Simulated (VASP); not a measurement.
# LaSb2Au (P4/nmm) in VASP: band structure with PBEsol

Aim: the band structure of LaSb2Au with PBEsol.

Program: VASP 6.6.1. These are calculated values, not measurements. Logs are shortened: lines on timing, memory, paths and dates and some standing lists are left out, and cuts for length are marked.

### Step 1. The structure

Symmetry: P4/nmm, No. 129, tetragonal system. Conventional cell: a = 4.434 Å, b = 4.434 Å, c = 10.281 Å, α = 90.00°, β = 90.00°, γ = 90.00°. Around La (site symmetry 4mm) lie 8 Sb at 3.24 to 3.38 Å and 4 Au at 3.41 Å. Around Au (site symmetry -4m2) lie 4 Sb at 2.84 Å and 4 Au at 3.14 Å. Sb (site symmetry 4mm) has 4 Au at 2.84 Å and 4 La at 3.24 Å as nearest neighbours. Sb (site symmetry -4m2) has 4 Sb at 3.14 Å and 4 La at 3.38 Å as nearest neighbours.

The cell was built by a generator and needn't be a form met in nature.

### Step 2. Band structure, PBEsol

INCAR reads:

```
ALGO = Fast ; EDIFF = 1E-7
ENCUT = 520 ; GGA = PS
ICORELEVEL = 1 ; ISIF = 2
ISMEAR = 1 ; KPAR = 2
LASPH = T ; LCHARG = F
LMAXMIX = 6 ; LREAL = F
LWAVE = F ; NBANDS = 42
NELM = 80 ; PREC = Accurate
SIGMA = 0.1
```

KPOINTS reads:

```
k-points
0
Gamma
  10 10 4
```

POSCAR reads:

```
LaSb2Au                                 
1.0
    4.4336075474      0.0000000000      0.0000000000
    0.0000000000      4.4336075474      0.0000000000
   -0.0000000000      0.0000000000     10.2807607986
  La              Au              Sb            
     2     2     4
Direct
     0.0000000000000000    0.5000000000000000    0.2515343754373039
     0.5000000000000000    0.0000000000000000    0.7484656245626961
     0.0000000000000000    0.0000000000000000    0.0000000000000000
     0.5000000000000000    0.5000000000000000    0.0000000000000000
     0.0000000000000000    0.5000000000000000    0.8268473725681817
     0.5000000000000000    0.0000000000000000    0.1731526274318183
     0.0000000000000000    1.0000000000000000    0.5000000000000000
     0.5000000000000000    0.5000000000000000    0.5000000000000000
```

KPOINTS_OPT reads:

```
explicit points
141
Reciprocal
 0.0000000000  0.0000000000  0.0000000000 1
 0.0000000000  0.0357142857  0.0000000000 1
 0.0000000000  0.0714285714  0.0000000000 1
 0.0000000000  0.1071428571  0.0000000000 1
 0.0000000000  0.1428571429  0.0000000000 1
 0.0000000000  0.1785714286  0.0000000000 1
[... 133 lines left out ...]
 0.0000000000  0.5000000000  0.0000000000 1
 0.0000000000  0.0000000000  0.5000000000 1
```

Potentials or basis: VASP PAW PBE potentials, release 64 (La, Au, Sb).

The run is started by

```console
$ cat potpaw_PBE.64/La/POTCAR potpaw_PBE.64/Au/POTCAR potpaw_PBE.64/Sb/POTCAR > POTCAR
$ mpirun -np 2 vasp_std > vasp.out
```

OUTCAR:

```text
EDIFF = 1E-7
   ENCUT = 520
   GGA = PS
   ISIF = 2
   ISMEAR = 1
   LASPH = T
   LREAL = F
   NELM = 80
   PREC = Accurate

 ion  position               nearest neighbor table
   1  0.000  0.500  0.252-   6 3.24   6 3.24   6 3.24   6 3.24   7 3.38   8 3.38   8 3.38   7 3.38
                             4 3.41   3 3.41   4 3.41   3 3.41
   2  0.500  0.000  0.748-   5 3.24   5 3.24   5 3.24   5 3.24   8 3.38   8 3.38   7 3.38   7 3.38
                             3 3.41   4 3.41   4 3.41   3 3.41
   3  0.000  0.000  0.000-   5 2.84   6 2.84   5 2.84   6 2.84   4 3.14   4 3.14   4 3.14   4 3.14
                             2 3.41   1 3.41   2 3.41   1 3.41
   4  0.500  0.500  0.000-   5 2.84   6 2.84   6 2.84   5 2.84   3 3.14   3 3.14   3 3.14   3 3.14
                             1 3.41   2 3.41   2 3.41   1 3.41
   5  0.000  0.500  0.827-   3 2.84   4 2.84   3 2.84   4 2.84   2 3.24   2 3.24   2 3.24   2 3.24

   6  0.500  0.000  0.173-   3 2.84   4 2.84   4 2.84   3 2.84   1 3.24   1 3.24   1 3.24   1 3.24

   7  0.000  0.000  0.500-   8 3.14   8 3.14   8 3.14   8 3.14   2 3.38   2 3.38   1 3.38   1 3.38

   8  0.500  0.500  0.500-   7 3.14   7 3.14   7 3.14   7 3.14   2 3.38   1 3.38   1 3.38   2 3.38

  LATTYP: Found a simple tetragonal cell.
 ALAT       =     4.4336075474
 C/A-ratio  =     2.3188251754

  Lattice vectors:

 A1 = (   4.4336075474,   0.0000000000,   0.0000000000)
 A2 = (   0.0000000000,   4.4336075474,   0.0000000000)
 A3 = (   0.0000000000,   0.0000000000,  10.2807607986)

Analysis of symmetry for initial positions (statically):
=====================================================================
 Subroutine PRICEL returns:
 Original cell was already a primitive cell.

 Routine SETGRP: Setting up the symmetry group for a
 simple tetragonal supercell.

 Subroutine GETGRP returns: Found 16 space group operations
 (whereof  8 operations were pure point group operations)
 out of a pool of 16 trial point group operations.

The static configuration has the point symmetry D_2d.
 The point group associated with its full space group is D_4h.

Analysis of symmetry for dynamics (positions and initial velocities):
=====================================================================
 Subroutine PRICEL returns:
 Original cell was already a primitive cell.

 Routine SETGRP: Setting up the symmetry group for a
 simple tetragonal supercell.

 Subroutine GETGRP returns: Found 16 space group operations
 (whereof  8 operations were pure point group operations)
 out of a pool of 16 trial point group operations.

The dynamic configuration has the point symmetry D_2d.
 The point group associated with its full space group is D_4h.

 Subroutine INISYM returns: Found 16 space group operations
 (whereof  8 operations are pure point group operations),
 and found     1 'primitive' translations

----------------------------------------------------------------------------------------

                                     Primitive cell

  volume of cell :     202.0876

  direct lattice vectors                    reciprocal lattice vectors
     4.433607547  0.000000000  0.000000000     0.225549959  0.000000000  0.000000000
     0.000000000  4.433607547  0.000000000     0.000000000  0.225549959  0.000000000
     0.000000000  0.000000000 10.280760799     0.000000000  0.000000000  0.097269066

  length of vectors
     4.433607547  4.433607547 10.280760799     0.225549959  0.225549959  0.097269066

  position of ions in fractional coordinates (direct lattice)
     0.000000000  0.500000000  0.251534375
     0.500000000  0.000000000  0.748465625
     0.000000000  0.000000000  0.000000000
     0.500000000  0.500000000  0.000000000
     0.000000000  0.500000000  0.826847373
     0.500000000  0.000000000  0.173152627
     0.000000000  0.000000000  0.500000000
     0.500000000  0.500000000  0.500000000

  ion indices of the primitive-cell ions
   primitive index   ion index
                 1           1
                 2           2
[... 38 lines left out ...]
  0.300000  0.000000  0.000000      4.000000
  0.400000  0.000000  0.000000      4.000000
  0.500000  0.000000  0.000000      2.000000
[... 16 lines left out ...]
  0.100000  0.000000  0.250000      8.000000
  0.200000  0.000000  0.250000      8.000000
 [... further k-points ...]
   k-points           NKPTS =     63   k-points in BZ     NKDIM =     63   number of bands    NBANDS=     42
   number of dos      NEDOS =    301   number of ions     NIONS =      8
   total plane-waves  NPLWV = 103680
   dimension x,y,z NGX =    36 NGY =   36 NGZ =   80
   dimension x,y,z NGXF=    72 NGYF=   72 NGZF=  160
   ions per type =               2   2   4
   NGX,Y,Z   is equivalent  to a cutoff of  13.50, 13.50, 12.94 a.u.
   NGXF,Y,Z  is equivalent  to a cutoff of  27.00, 27.00, 25.87 a.u.
 SYSTEM =  unknown system
   PREC   = accura    normal or accurate (medium, high low for compatibility)
   ISTART =      0    job   : 0-new  1-cont  2-samecut
   ICHARG =      2    charge: 1-file 2-atom 10-const
   ISPIN  =      1    spin polarized calculation?
   LNONCOLLINEAR =      F non collinear calculations
   LSORBIT =      F    spin-orbit coupling
   LASPH  =      T    aspherical Exc in radial PAW
   ENCUT  =  520.0 eV  38.22 Ry    6.18 a.u.   8.24  8.24 19.12*2*pi/ulx,y,z
   NELM   =     80;   NELMIN=  2; NELMDL= -5     # of ELM steps
   EDIFF  = 0.1E-06   stopping-criterion for ELM
   LREAL  =      F    real-space projection
   EDIFFG = 0.1E-05   stopping-criterion for IOM
   NSW    =      0    number of steps for IOM
   IBRION =     -1    ionic relax: 0-MD 1-quasi-New 2-CG
   NFREE  =      0    steps in history (QN), initial steepest desc. (CG)
   ISIF   =      2    stress and relaxation
   ISYM   =      2    0-nonsym 1-usesym 2-fastsym
   POTIM  = 0.5000    time-step for ionic-motion
   TEBEG  =    0.0;   TEEND  =   0.0 temperature during run
   PSTRESS=    0.0 pullay stress
   NELECT =      64.0000    total number of electrons
   NUPDOWN=      -1.0000    fix difference up-down
   EMIN   =  10.00;   EMAX   =-10.00  energy-range for DOS
   EFERMI =   0.00;   METHOD = LEGACY
   ISMEAR =     1;   SIGMA  =   0.10  broadening in eV -4-tet -1-fermi 0-gaus
   EFERMI_NEDOS =   21; number of points for ismear=-14 and -15
   IALGO  =     68    algorithm
   IMIX   =      4    mixing-type and parameters
     AMIX     =   0.40;   BMIX     =  1.00
     AMIX_MAG =   1.60;   BMIX_MAG =  1.00
  volume/ion in A,a.u.               =      25.26       170.47
  Fermi-wavevector in a.u.,A,eV,Ry     =   1.115890  2.108727 16.942132  1.245212
  Thomas-Fermi vector in A             =   2.252499
   LORBIT       =      0    0 simple, 1 ext, 2 COOP (PROOUT), +10 PAW based schemes
   GGA     = PS    functional components
   LHFCALC =     F    Hartree Fock is set to
   AEXX    =    0.0000 exact exchange contribution
   IVDW    =     0    specifies the selected vdW correction
   LEPSILON=     F    determine dielectric tensor
   LRPA    =     F    only Hartree local field effects (RPA)
 non-spin polarized calculation
 RMM-DIIS sequential band-by-band and
 Methfessel and Paxton  Order N= 1 SIGMA  =   0.10
  energy-cutoff  :      520.00
  volume of cell :      202.09
 maximum number of plane-waves:      5468
 NGX is ok and might be reduce to    36
   NGX = 17   NGY = 17   NGZ = 39

 number of electron      63.9999995 magnetization

 Free energy of the ion-electron system (eV)
  ---------------------------------------------------
  ext. energy  EPLUGINS =         0.00000000
  ---------------------------------------------------
  free energy    TOTEN  =       -43.24141115 eV

  energy without entropy =      -43.24231941  energy(sigma->0) =      -43.24171390

 the core state eigenenergies are
   1-  1s -38725.0701  2s  -6150.4864  2p  -5509.9774  3s  -1302.7373  3p  -1098.3177
       3d   -804.9053  4s   -250.2773  4p   -183.8536  4d    -87.8109
   2-  1s -38725.0701  2s  -6150.4864  2p  -5509.9774  3s  -1302.7373  3p  -1098.3177
       3d   -804.9053  4s   -250.2773  4p   -183.8536  4d    -87.8109
   3-  1s -80737.7629  2s -14234.0544  2p -12300.2656  3s  -3351.3887  3p  -2790.7607
       3d  -2193.0579  4s   -718.8971  4p   -535.1256  4d   -314.8014  4f    -70.2036
       5s    -97.1589  5p    -48.4648
   4-  1s -80737.7629  2s -14234.0544  2p -12300.2656  3s  -3351.3887  3p  -2790.7607
       3d  -2193.0579  4s   -718.8971  4p   -535.1256  4d   -314.8014  4f    -70.2036
       5s    -97.1589  5p    -48.4648
   5-  1s -30284.1156  2s  -4596.0629  2p  -4124.1702  3s   -889.8062  3p   -736.0590
       3d   -501.6275  4s   -134.9033  4p    -87.8819  4d    -19.7093
   6-  1s -30284.1156  2s  -4596.0629  2p  -4124.1702  3s   -889.8062  3p   -736.0590
       3d   -501.6275  4s   -134.9033  4p    -87.8819  4d    -19.7093
   7-  1s -30284.1406  2s  -4596.0782  2p  -4124.1878  3s   -889.7941  3p   -736.0472
       3d   -501.6185  4s   -134.8463  4p    -87.8197  4d    -19.6302
   8-  1s -30284.1406  2s  -4596.0782  2p  -4124.1878  3s   -889.7941  3p   -736.0472
       3d   -501.6185  4s   -134.8463  4p    -87.8197  4d    -19.6302

 E-fermi :   8.7343     XC(G=0): -10.7727

 val. band max:        8.7316316856   @ k =   0.2000   0.0000   0.0000
 cond. band min:       8.7435459057   @ k =   0.0000   0.0000   0.0000
 fundamental gap:      0.0119142201
 Fermi energy:         8.7343473099

 k-point     1 :       0.0000    0.0000    0.0000
  band No.  band energies     occupation
      1     -23.6282      2.00000
      2     -23.6268      2.00000
      3      -7.6091      2.00000
      4      -7.4799      2.00000
      5      -7.3802      2.00000
      6      -7.3802      2.00000
[... 1069 lines left out ...]
     41      11.1668      0.00000
     42      11.2480      0.00000

 [... further k-points ...]

------------------------ aborting loop because EDIFF is reached ----------------------------------------

  FORCE on cell =-STRESS in cart. coord.  units (eV):
  Direction    XX          YY          ZZ          XY          YZ          ZX
  --------------------------------------------------------------------------------------
  -------------------------------------------------------------------------------------
  Total        0.0022392      0.0022392     -0.0101550      0.0000000      0.0000000      0.0000000
  in kB        0.0177530      0.0177530     -0.0805105      0.0000000      0.0000000      0.0000000
  external PRESSURE =      -0.0150015 kB  Pullay stress =       0.0000000 kB

 VOLUME and BASIS-vectors are now :
 -----------------------------------------------------------------------------
  energy-cutoff  :      520.00
  volume of cell :      202.09
      direct lattice vectors                 reciprocal lattice vectors
     4.433607547  0.000000000  0.000000000     0.225549959  0.000000000  0.000000000
     0.000000000  4.433607547  0.000000000     0.000000000  0.225549959  0.000000000
     0.000000000  0.000000000 10.280760799     0.000000000  0.000000000  0.097269066

 POSITION                                       TOTAL-FORCE (eV/Angst)
 -----------------------------------------------------------------------------------
      0.00000      2.21680      2.58596         0.000000      0.000000      0.001845
      2.21680      0.00000      7.69480         0.000000      0.000000     -0.001845
      0.00000      0.00000      0.00000         0.000000      0.000000     -0.000000
      2.21680      2.21680      0.00000         0.000000     -0.000000     -0.000000
      0.00000      2.21680      8.50062        -0.000000      0.000000     -0.000270
      2.21680      0.00000      1.78014         0.000000      0.000000      0.000270
      0.00000      0.00000      5.14038         0.000000      0.000000     -0.000000
      2.21680      2.21680      5.14038         0.000000      0.000000     -0.000000
 -----------------------------------------------------------------------------------
    total drift:                                0.000000      0.000000      0.000000

  FREE ENERGIE OF THE ION-ELECTRON SYSTEM (eV)
  ---------------------------------------------------
  free  energy   TOTEN  =       -43.2414111471 eV

  energy  without entropy=      -43.2423194089  energy(sigma->0) =      -43.24171390
```

Run time: 43 min. Hardware: 2 MPI ranks of AMD EPYC 7R13 (Zen 3), shared host; peak memory 0.89 GiB.

Results:

- Free energy: -43.2414 eV
- Pressure: 0.0 GPa
- Band gap along the path: none (metal or under the smearing width)

Levels at the corners of the path, in eV from the Fermi level:
```
point  band 28  band 29  band 30  band 31  band 32  band 33  band 34  band 35  band 36  band 37
    Γ    -1.61    -1.34    -0.45     0.01     0.53     0.53     1.46     1.83     1.97     1.97
    X    -1.51    -1.35    -1.35    -0.70    -0.70    -0.35    -0.35     2.15     2.15     2.31
    X    -1.51    -1.35    -1.35    -0.70    -0.70    -0.35    -0.35     2.15     2.15     2.31
    M    -2.31    -1.96    -1.96    -1.67    -1.67     1.71     1.71     2.30     2.30     2.32
    M    -2.31    -1.96    -1.96    -1.67    -1.67     1.71     1.71     2.30     2.30     2.32
    Γ    -1.61    -1.34    -0.45     0.01     0.53     0.53     1.46     1.83     1.97     1.97
    Γ    -1.61    -1.34    -0.45     0.01     0.53     0.53     1.46     1.83     1.97     1.97
    Z    -1.68    -1.05    -0.96    -0.06     0.59     0.59     0.86     1.89     1.96     1.96
    Z    -1.68    -1.05    -0.96    -0.06     0.59     0.59     0.86     1.89     1.96     1.96
    R    -1.50    -0.63    -0.63    -0.45    -0.45     0.27     0.27     1.55     1.55     2.12
    R    -1.50    -0.63    -0.63    -0.45    -0.45     0.27     0.27     1.55     1.55     2.12
    A    -2.08    -1.96    -1.96    -1.70    -1.70     1.91     1.91     2.00     2.00     2.17
    A    -2.08    -1.96    -1.96    -1.70    -1.70     1.91     1.91     2.00     2.00     2.17
    Z    -1.68    -1.05    -0.96    -0.06     0.59     0.59     0.86     1.89     1.96     1.96
    X    -1.51    -1.35    -1.35    -0.70    -0.70    -0.35    -0.35     2.15     2.15     2.31
    R    -1.50    -0.63    -0.63    -0.45    -0.45     0.27     0.27     1.55     1.55     2.12
    M    -2.31    -1.96    -1.96    -1.67    -1.67     1.71     1.71     2.30     2.30     2.32
    A    -2.08    -1.96    -1.96    -1.70    -1.70     1.91     1.91     2.00     2.00     2.17
```

Core levels (eV, on the scale of the bands):
```csv
atom,levels
1 La,"1s -38725.1, 2s -6150.5, 2p -5510.0, 3s -1302.7, 3p -1098.3, 3d -804.9, 4s -250.3, 4p -183.9, 4d -87.8"
2 La,"1s -38725.1, 2s -6150.5, 2p -5510.0, 3s -1302.7, 3p -1098.3, 3d -804.9, 4s -250.3, 4p -183.9, 4d -87.8"
3 Au,"1s -80737.8, 2s -14234.1, 2p -12300.3, 3s -3351.4, 3p -2790.8, 3d -2193.1, 4s -718.9, 4p -535.1, 4d -314.8, 4f -70.2, 5s -97.2, 5p -48.5"
4 Au,"1s -80737.8, 2s -14234.1, 2p -12300.3, 3s -3351.4, 3p -2790.8, 3d -2193.1, 4s -718.9, 4p -535.1, 4d -314.8, 4f -70.2, 5s -97.2, 5p -48.5"
5 Sb,"1s -30284.1, 2s -4596.1, 2p -4124.2, 3s -889.8, 3p -736.1, 3d -501.6, 4s -134.9, 4p -87.9, 4d -19.7"
6 Sb,"1s -30284.1, 2s -4596.1, 2p -4124.2, 3s -889.8, 3p -736.1, 3d -501.6, 4s -134.9, 4p -87.9, 4d -19.7"
```

Caveat: the PAW data sets were made with another functional, which shifts forces and pressure a little; spin-orbit coupling is left out, which moves the levels of the heavy elements.
